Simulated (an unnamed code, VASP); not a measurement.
# PtC: VASP beside the unnamed code, part 2 of 2

Aim: how closely do two programs agree when they are given the same cell, functional and k mesh? The cell is generated by rule, not measured, and may not be a known phase. The cell is taken from a series of runs on this material, whose earlier steps may have relaxed, scaled, displaced or heated it; both programs get it as it stands.

VASP 6.6.1 and the unnamed code.

So far. Step 2 (unnamed code: single point, LDA, pair 1): The run ends at a pressure of -0.50 GPa, with forces up to 0.093 eV/Å. Step 3 (VASP: single point, LDA, pair 1): The run ends at a pressure of 0.36 GPa, with forces up to 0.091 eV/Å.

**6. VASP: single point, LDA, pair 2**

Level of this step: LDA; plane waves and PAW (Pt, C); invented cell (VASP).

With cell and atoms fixed, the geometry can't cause a difference; cores, projectors, grids and the points listed under the comparison can.

Input file INCAR:

```
SYSTEM = PtC
PREC = Accurate
ENCUT = 600
EDIFF = 1E-06
NELM = 120
ISMEAR = 1
SIGMA = 0.15
LREAL = .FALSE.
ALGO = Normal
GGA = PW92
NBANDS = 36
LASPH = .TRUE.
LORBIT = 11
LWAVE = .FALSE.
LCHARG = .FALSE.
ISIF = 2
GGA_COMPAT = .FALSE.
KPAR = 2
```

Input file POSCAR:

```
PtC
1.0
    3.1586945863      0.0000000000      0.0000000000
    0.0000000000      5.4710195090      0.0000000000
    0.0000000000      0.0000000000      5.7777226681
Pt C
4 4
Direct
    0.0000000000      0.3170256974      0.9925987009
    0.5000000000      0.8496409692      0.0221756477
    0.5000000000      0.1829743026      0.4925987009
    0.0000000000      0.6503590308      0.5221756477
    0.0000000000      0.3393841037      0.3440689651
    0.5000000000      0.8272825629      0.3911566863
    0.5000000000      0.1606158963      0.8440689651
    0.0000000000      0.6727174371      0.8911566863
```

Input file KPOINTS:

```
Automatic mesh
0
Gamma
10 6 6
0 0 0
```

PAW data sets: Pt and C (LDA family, release 64).

On the command line:

```console
> mpirun -np 2 vasp_std
```

Numbers of over 12 decimals in the logs are rounded to 6 here.

What it wrote:

```text
[banner, memory and clock lines left out]
running    2 mpi-ranks, on    1 nodes
[...]
[... a notice as in an earlier step ...]

 LDA part: xc-table for (Slater(with rela. corr.)+PW92), standard interpolation
 POSCAR, INCAR and KPOINTS ok, starting setup
[...]
entering main loop
       N       E                     dE             d eps       ncg     rms          rms(c)
DAV:   1     0.344652774594E+03    0.34465E+03   -0.31111E+04  6912   0.167E+03
DAV:   2    -0.492729363066E+02   -0.39393E+03   -0.37923E+03  7880   0.334E+02
DAV:   3    -0.714265145386E+02   -0.22154E+02   -0.21559E+02  8100   0.739E+01
DAV:   4    -0.719816870351E+02   -0.55517E+00   -0.55165E+00  8124   0.123E+01
[...]
DAV:  13    -0.628457310942E+02    0.76590E-04   -0.26361E-04  7600   0.128E-01    0.139E-02
DAV:  14    -0.628457318743E+02   -0.78007E-06   -0.20198E-05  7864   0.258E-02    0.510E-03
DAV:  15    -0.628457315760E+02    0.29833E-06   -0.79794E-07  3876   0.570E-03
   1 F= -.62845732E+02 E0= -.62846165E+02  d E =0.129928E-02
```

From OUTCAR (step 6):

```text
  Total       -0.2282188      0.5519924     -1.0094417      0.0000000      0.0000000      0.0000000
  in kB       -3.6620936      8.8574990    -16.1979190      0.0000000      0.0000000      0.0000000
  external PRESSURE =      -3.6675045 kB  Pullay stress =       0.0000000 kB

 POSITION                                       TOTAL-FORCE (eV/Angst)
 -----------------------------------------------------------------------------------
      0.00000      1.73445      5.73496         0.000000      0.235021     -0.030456
      1.57935      4.64840      0.12812         0.000000     -0.021395      0.052836
      1.57935      1.00106      2.84610         0.000000     -0.235021     -0.030456
      0.00000      3.55813      3.01699         0.000000      0.021395      0.052836
      0.00000      1.85678      1.98794         0.000000      0.098528      0.002711
      1.57935      4.52608      2.25999         0.000000      0.053027     -0.025092
      1.57935      0.87873      4.87680         0.000000     -0.098528      0.002711
      0.00000      3.68045      5.14886         0.000000     -0.053027     -0.025092
 -----------------------------------------------------------------------------------
    total drift:                                0.000000      0.000000      0.000703

  FREE ENERGIE OF THE ION-ELECTRON SYSTEM (eV)
  ---------------------------------------------------
  free  energy   TOTEN  =       -62.8457315760 eV

  energy  without entropy=      -62.8470308605  energy(sigma->0) =      -62.84616467

[... 2 parts as in an earlier step ...]

[... 1 further part left out ...]
[key lines of the parts left out:]
E-fermi :   9.0246
```

The run ends at a pressure of -0.37 GPa, with forces up to 0.24 eV/Å.

**7. The unnamed code: single point, LDA, pair 2**

The same cell, functional (in two slightly different forms), mesh and smearing now go to the unnamed code, which takes its cutoff from its data sets.

The cell is taken from a series of runs on this material, whose earlier steps may have relaxed, scaled, displaced or heated it; both programs get it as it stands.

Input file input.yaml:

```yaml
crystal:
  lattice:
    - [3.1586945863, 0.0, 0.0]
    - [0.0, 5.471019509, 0.0]
    - [0.0, 0.0, 5.7777226681]
  atoms:
    - { symbol: Pt, position: [0.0, 0.3170256974, -0.0074012991] }
    - { symbol: Pt, position: [0.5, 0.8496409692, 0.0221756477] }
    - { symbol: Pt, position: [0.5, 0.1829743026, 0.4925987009] }
    - { symbol: Pt, position: [0.0, 0.6503590308, 0.5221756477] }
    - { symbol: C, position: [0.0, 0.3393841037, 0.3440689651] }
    - { symbol: C, position: [0.5, 0.8272825629, 0.3911566863] }
    - { symbol: C, position: [0.5, 0.1606158963, 0.8440689651] }
    - { symbol: C, position: [0.0, 0.6727174371, 0.8911566863] }
kpoints:
  mp_grid: { grid: [10, 6, 6] }
hamiltonian:
  xc: lda
scf:
  occupations: { method: methfessel_paxton, width: 0.15 }
output:
  forces: true
  stress: true
  eigenvalues: true
```

On the command line:

```console
> dft run input.yaml --threads 4 --pin off --max-ram 7168MiB --backend cpu --events-out ev --progress --plain --runs-dir out
```

What it wrote:

```text
[...]
Crystal: 8 atoms, lattice volume = 99.846 Å³
Basis set: ecut = 420 eV, 1927 PW (Γ)
Bands: 53, of which v1, the nominal top of the filled ones, is band 44 counted from 1 (43 counted from 0)
Symmetry: 4 space group operations
[...]
k-points: 96 of 360 (time reversal used)
[...]
k-point 0: bands = [... 40 lower, 14.5387, 14.6756, 15.3438, 15.7732, 16.9608, 18.7019, 19.6939, 19.7937, ... 5 higher]
  k-point 1: bands = [... 40 lower, 14.6279, 14.6345, 15.2545, 16.0999, 17.2266, 18.5622, 19.5914, 19.8103, ... 5 higher]
  k-point 2: bands = [... 40 lower, 14.6688, 14.8698, 16.0570, 16.7543, 17.8820, 18.0756, 18.9251, 19.4034, ... 5 higher]
  k-point 95: bands = [... 40 lower, 14.7495, 14.7495, 14.7942, 14.7942, 17.1766, 17.1766, 17.4302, 17.4302, ... 5 higher]
[key lines of the parts left out:]
SCF converged after 7 iterations
Free energy (F): -49944.327520 eV
Fermi energy:    16.936361 eV
P = ⅓ Tr σ = -1.2110 GPa (-12.110 kbar)
```

Run time: 18 s. Hardware: 4 threads of Arm Neoverse N1, shared host; peak memory 0.6 GiB.

The run ends at a pressure of -1.21 GPa, with forces up to 0.22 eV/Å.

**8. Comparison**

What differs besides the data sets and the points named for the pairs above, as far as they apply: the data sets hold 88 valence electrons in the unnamed code (on its default PAW (the set named soft_2) files) and 56 in VASP. Total energies have different zeros and are not compared.

The two programs side by side:

```
      quantity  unnamed  VASP  difference
pressure (GPa)   -1.21  -0.37       -0.84
```

Forces (eV/Å; atoms numbered as in POSCAR):

```
atom        unnamed x, y, z           VASP x, y, z
 Pt1   0.000, 0.216, -0.054   0.000, 0.235, -0.030
 Pt2   0.000, -0.016, 0.000   0.000, -0.021, 0.053
 Pt3  0.000, -0.216, -0.054  0.000, -0.235, -0.030
 Pt4    0.000, 0.016, 0.000    0.000, 0.021, 0.053
  C5    0.000, 0.100, 0.049    0.000, 0.099, 0.003
  C6    0.000, 0.039, 0.005   0.000, 0.053, -0.025
  C7   0.000, -0.100, 0.049   0.000, -0.099, 0.003
  C8   0.000, -0.039, 0.005  0.000, -0.053, -0.025
```

The forces differ by 24 meV/Å r.m.s., which is 31.1 % of the r.m.s. force of 0.078 eV/Å (both taken over all components).

**9. The unnamed code: single point, LDA, pair 3**

With cell and atoms fixed, the geometry can't cause a difference; cores, projectors, grids and the points listed under the comparison can.

The cell is taken from a series of runs on this material, whose earlier steps may have relaxed, scaled, displaced or heated it; both programs get it as it stands.

input.yaml, the sections that differ from step 7:

```yaml
crystal:
  lattice:
    - [3.1586945863, 0.0, 0.0]
    - [0.0, 5.471019509, 0.0]
    - [0.0, 0.0, 5.7777226681]
  atoms:
    - { symbol: Pt, position: [0.0, 0.3077070484, -0.0158518554] }
    - { symbol: Pt, position: [0.5, 0.8589596183, 0.0306262039] }
    - { symbol: Pt, position: [0.5, 0.1922929516, 0.4841481446] }
    - { symbol: Pt, position: [0.0, 0.6410403817, 0.5306262039] }
    - { symbol: C, position: [0.0, 0.3428416868, 0.3306153304] }
    - { symbol: C, position: [0.5, 0.8238249799, 0.404610321] }
    - { symbol: C, position: [0.5, 0.1571583132, 0.8306153304] }
    - { symbol: C, position: [0.0, 0.6761750201, 0.904610321] }
# kpoints, hamiltonian, scf, output: as in step 7
```

What it wrote:

```text
[...]
Crystal: 8 atoms, lattice volume = 99.846 Å³
Basis set: ecut = 420 eV, 1927 PW (Γ)
Bands: 53, of which v1, the nominal top of the filled ones, is band 44 counted from 1 (43 counted from 0)
Symmetry: 4 space group operations
[...]
k-points: 96 of 360 (time reversal used)
[...]
k-point 0: bands = [... 40 lower, 14.4218, 14.9778, 15.3358, 15.6912, 16.9238, 18.4734, 19.6208, 19.8328, ... 5 higher]
  k-point 1: bands = [... 40 lower, 14.5520, 14.9068, 15.2897, 16.0460, 17.2021, 18.3742, 19.5580, 19.7370, ... 5 higher]
  k-point 2: bands = [... 40 lower, 14.7820, 14.7937, 16.0243, 16.7528, 17.8827, 17.9441, 18.8729, 19.4281, ... 5 higher]
  k-point 95: bands = [... 40 lower, 14.7055, 14.7055, 14.8255, 14.8255, 16.9610, 16.9610, 17.3228, 17.3228, ... 5 higher]
[key lines of the parts left out:]
SCF converged after 7 iterations
Free energy (F): -49944.238376 eV
Fermi energy:    16.821614 eV
P = ⅓ Tr σ = -2.3070 GPa (-23.070 kbar)
```

Elapsed: 18 s, on 4 threads of Arm Neoverse N1, shared host; peak memory 0.59 GiB.

The run ends at a pressure of -2.31 GPa, with forces up to 0.72 eV/Å.

**10. VASP: single point, LDA, pair 3**

The same cell, functional (in two slightly different forms), mesh and smearing now go to VASP, with its own data sets.

INCAR is that of step 6.

Input file POSCAR:

```
PtC
1.0
    3.1586945863      0.0000000000      0.0000000000
    0.0000000000      5.4710195090      0.0000000000
    0.0000000000      0.0000000000      5.7777226681
Pt C
4 4
Direct
    0.0000000000      0.3077070484      0.9841481446
    0.5000000000      0.8589596183      0.0306262039
    0.5000000000      0.1922929516      0.4841481446
    0.0000000000      0.6410403817      0.5306262039
    0.0000000000      0.3428416868      0.3306153304
    0.5000000000      0.8238249799      0.4046103210
    0.5000000000      0.1571583132      0.8306153304
    0.0000000000      0.6761750201      0.9046103210
```

KPOINTS is that of step 6.

On the command line:

```console
> mpirun -np 2 vasp_std
```

What it wrote:

```text
[... set-up lines as in an earlier step ...]
 entering main loop
       N       E                     dE             d eps       ncg     rms          rms(c)
DAV:   1     0.343960975130E+03    0.34396E+03   -0.31098E+04  6912   0.167E+03
DAV:   2    -0.488484635228E+02   -0.39281E+03   -0.37812E+03  7828   0.334E+02
DAV:   3    -0.713240304202E+02   -0.22476E+02   -0.21819E+02  8104   0.741E+01
DAV:   4    -0.719100037927E+02   -0.58597E+00   -0.58233E+00  8176   0.125E+01
[...]
DAV:  13    -0.627594078996E+02    0.48091E-04   -0.16833E-04  7720   0.959E-02    0.137E-02
DAV:  14    -0.627594080807E+02   -0.18106E-06   -0.11067E-05  7752   0.201E-02    0.601E-03
DAV:  15    -0.627594076439E+02    0.43685E-06   -0.92636E-07  3788   0.612E-03
   1 F= -.62759408E+02 E0= -.62760026E+02  d E =0.185558E-02
```

Parts of OUTCAR (step 10):

```text
  Total       -0.9340240      0.1601123     -1.9753083      0.0000000      0.0000000      0.0000000
  in kB      -14.9877364      2.5692278    -31.6966143      0.0000000      0.0000000      0.0000000
  external PRESSURE =     -14.7050410 kB  Pullay stress =       0.0000000 kB

 POSITION                                       TOTAL-FORCE (eV/Angst)
 -----------------------------------------------------------------------------------
      0.00000      1.68347      5.68614         0.000000      0.750811     -0.000212
      1.57935      4.69938      0.17695         0.000000     -0.315922      0.041001
      1.57935      1.05204      2.79727         0.000000     -0.750811     -0.000212
      0.00000      3.50714      3.06581         0.000000      0.315922      0.041001
      0.00000      1.87569      1.91020         0.000000      0.126918      0.157970
      1.57935      4.50716      2.33773         0.000000      0.182200     -0.198759
      1.57935      0.85982      4.79907         0.000000     -0.126918      0.157970
      0.00000      3.69937      5.22659         0.000000     -0.182200     -0.198759
 -----------------------------------------------------------------------------------
    total drift:                                0.000000     -0.000000      0.000114

  FREE ENERGIE OF THE ION-ELECTRON SYSTEM (eV)
  ---------------------------------------------------
  free  energy   TOTEN  =       -62.7594076439 eV

  energy  without entropy=      -62.7612632236  energy(sigma->0) =      -62.76002617

[... 2 parts as in an earlier step ...]

[... 1 further part left out ...]
[key lines of the parts left out:]
E-fermi :   8.9089
```

The run ends at a pressure of -1.47 GPa, with forces up to 0.75 eV/Å.

**11. Side by side**

What differs besides the data sets and the points named for the pairs above, as far as they apply: the data sets hold 88 valence electrons in the unnamed code (on its default PAW (the set named soft_2) files) and 56 in VASP. Total energies have different zeros and are not compared.

Both answers:

```
      quantity  unnamed  VASP  difference
pressure (GPa)   -2.31  -1.47       -0.84
```

Forces (eV/Å; atoms numbered as in POSCAR):

```
atom        unnamed x, y, z           VASP x, y, z
 Pt1   0.000, 0.722, -0.016    0.000, 0.751, 0.000
 Pt2  0.000, -0.314, -0.016   0.000, -0.316, 0.041
 Pt3  0.000, -0.722, -0.016   0.000, -0.751, 0.000
 Pt4   0.000, 0.314, -0.016    0.000, 0.316, 0.041
  C5    0.000, 0.123, 0.205    0.000, 0.127, 0.158
  C6   0.000, 0.158, -0.173   0.000, 0.182, -0.199
  C7   0.000, -0.123, 0.205   0.000, -0.127, 0.158
  C8  0.000, -0.158, -0.173  0.000, -0.182, -0.199
```

The forces differ by 26 meV/Å r.m.s., which is 10.0 % of the r.m.s. force of 0.255 eV/Å (both taken over all components).

**12. Results**

* r.m.s. force difference (single point, LDA, pair 1): 23 meV/Å
* difference in pressure (single point, LDA, pair 1): -0.85 GPa
* r.m.s. force difference (single point, LDA, pair 2): 24 meV/Å
* difference in pressure (single point, LDA, pair 2): -0.84 GPa
* r.m.s. force difference (single point, LDA, pair 3): 10 % of the r.m.s. force
* difference in pressure (single point, LDA, pair 3): -0.84 GPa

In words: The r.m.s. force difference is 10 % of the r.m.s. force (single point, LDA, pair 3), beyond the 3 % picked in this series as the mark of a large difference. The data sets hold unlike numbers of valence electrons (88 in the unnamed code and 56 in VASP), so part of the differences may come from the potentials. Single point, LDA, pair 1, VASP with the data sets Pt_sv_GW and C: r.m.s. force difference goes from 23 to 9.1 meV/Å; the difference in pressure goes from -0.85 to -0.062 GPa. What causes the difference of the single point, LDA, pair 2 pair stays open here. What causes the difference of the single point, LDA, pair 3 pair stays open here. 3 further pairs of this series are not shown here. How closely two codes agree says nothing of how well the functional describes the real material.

[Lines on the potential files, build, host, timing and source positions are cut from VASP's logs without a mark.]

[Logs are printed without paths, hosts, clocks, repeated set-up lines and the standing remarks that a program may print on its own settings, such as how far it seeks lower states.]

[Hosts, paths, dates, database ids (printed as entryN), source tags and the programs' standing remarks are cut or masked in the printed files.]

[VASP runs that did not converge can be left out without a line of their own.]
